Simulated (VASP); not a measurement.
These are PBE GGA, VASP's PBE PAW potentials (set 64) (plane waves; VASP) values and carry that method's errors.

The input files of a VASP run:

File POSCAR:
```
GaN(110) slab
1
    5.5766060597     0.0000000000     0.0000000000
    0.0000000000     5.2405982405     0.0000000000
    0.0000000000     0.0000000000    29.6278915715
Ga N
18 18
Direct
  0.1320161265   0.0218813859   0.2895258553
  0.8679838735   0.5218813859   0.2895258553
  0.6638669012   0.9964400028   0.3348767744
  0.3361330988   0.4964400028   0.3348767744
  0.1656086289   0.9983355787   0.3915701888
  0.8343913711   0.4983355787   0.3915701888
  0.6667976026   0.9982987232   0.4454094098
  0.3332023974   0.4982987232   0.4454094098
  0.1663118297   0.9990750651   0.5000000000
  0.8336881703   0.4990750651   0.5000000000
  0.6667976026   0.9982987232   0.5545905902
  0.3332023974   0.4982987232   0.5545905902
  0.1656086289   0.9983355787   0.6084298112
  0.8343913711   0.4983355787   0.6084298112
  0.6638669012   0.9964400028   0.6651232256
  0.3361330988   0.4964400028   0.6651232256
  0.1320161265   0.0218813859   0.7104741447
  0.8679838735   0.5218813859   0.7104741447
  0.1692048413   0.3702512452   0.2818824331
  0.8307951587   0.8702512452   0.2818824331
  0.6664703875   0.3727739672   0.3362265292
  0.3335296125   0.8727739672   0.3362265292
  0.1687010115   0.3756318935   0.3909630616
  0.8312989885   0.8756318935   0.3909630616
  0.6669244535   0.3754557215   0.4456312612
  0.3330755465   0.8754557215   0.4456312612
  0.1670632344   0.3757878991   0.5000000000
  0.8329367656   0.8757878991   0.5000000000
  0.6669244535   0.3754557215   0.5543687388
  0.3330755465   0.8754557215   0.5543687388
  0.1687010115   0.3756318935   0.6090369384
  0.8312989885   0.8756318935   0.6090369384
  0.6664703875   0.3727739672   0.6637734708
  0.3335296125   0.8727739672   0.6637734708
  0.1692048413   0.3702512452   0.7181175669
  0.8307951587   0.8702512452   0.7181175669
```

### INCAR
```
! general
SYSTEM   =  GaN(110) slab
PREC     =  Normal
ENCUT    =  450
LREAL    =  Auto
LASPH    =  .True.

! electronic loop
EDIFF    =  1E-6
NELM     =  100
NELMIN   =  4
ALGO     =  Normal
LMAXMIX  =  4

! smearing
ISMEAR   =  0
SIGMA    =  0.05

! functional
GGA      =  PE

! output
LWAVE    =  .False.
LCHARG   =  .False.
LORBIT   =  11
LVHAR    =  .True.

! other
LDIPOL   =  .True.
IDIPOL   =  3
DIPOL    =  0.5 0.5 0.5
```

KPOINTS:
```
kpoints
0
gamma
 4 4 1
```

POTCAR, in this order: Ga_d N (PBE.64 set). Program: vasp_std. Read from the step before: WAVECAR.

Question: Predict the energy per atom (σ→0), band gap (on the k-mesh).

Answer: 
| Property | Result |
|---|---|
| energy per atom (σ→0) | -5.917 eV/atom |
| band gap (on the k-mesh) | 1.67 eV |

File OSZICAR:
```
       N       E                     dE             d eps       ncg     rms          rms(c)
DAV:   1    -0.213026458870E+03   -0.21303E+03   -0.58411E-05  5054   0.119E-01    0.137E-02
DAV:   2    -0.213026447897E+03    0.10973E-04   -0.47359E-05  4256   0.886E-02    0.465E-03
DAV:   3    -0.213026447749E+03    0.14834E-06   -0.21704E-05  4552   0.218E-02    0.377E-03
DAV:   4    -0.213026447852E+03   -0.10354E-06   -0.46257E-06  3480   0.168E-02
   1 F= -.21302645E+03 E0= -.21302645E+03  d E =-.175770E-13
```

The cell is a thin slab with vacuum, built from GaN (wurtzite): (110) face.
